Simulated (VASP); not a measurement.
Here is the system:

```
Re
1.0
    1.36862    -2.37052     0.00000
    1.36862     2.37052     0.00000
    0.00000     0.00000     4.43400
Re
2
Direct
  0.33333   0.66667   0.25000
  0.66667   0.33333   0.75000
```

These are PBEsol GGA, VASP's PBE PAW potentials (set 64) (plane waves; VASP) values and carry that method's errors. Run with 500 eV cut-off, 15×15×8 Γ-centred mesh, first-order Methfessel-Paxton smearing of 0.10 eV, potentials Re.

The ions, cell shape and volume at an external pressure of 10.0 GPa are relaxed. What does this cell relax into?

```
Re
1.0
    1.36339    -2.36147     0.00000
    1.36339     2.36147     0.00000
    0.00000     0.00000     4.41724
Re
2
Direct
  0.33333   0.66667   0.25000
  0.66667   0.33333   0.75000
```
Space group P6_3/mmc (194), at a tolerance of 0.03 Å.

How do energy and volume change from the first to the last step?

The energy (σ→0) changes by +7.5 meV/atom and the volume by -1.1 %, in 3 ionic steps.

```tsv
step	E(σ→0) (eV)	max force (eV/Å)	pressure (GPa)	volume (Å³)
1	-26.7340	0.000	4.87	28.77
2	-26.4939	0.000	38.05	26.90
3	-26.7190	0.000	9.89	28.44
```

The compound is Re in the hcp structure. This run relaxes it under an external pressure of 10 GPa. Symmetry was kept, so distortions that lower it aren't found.
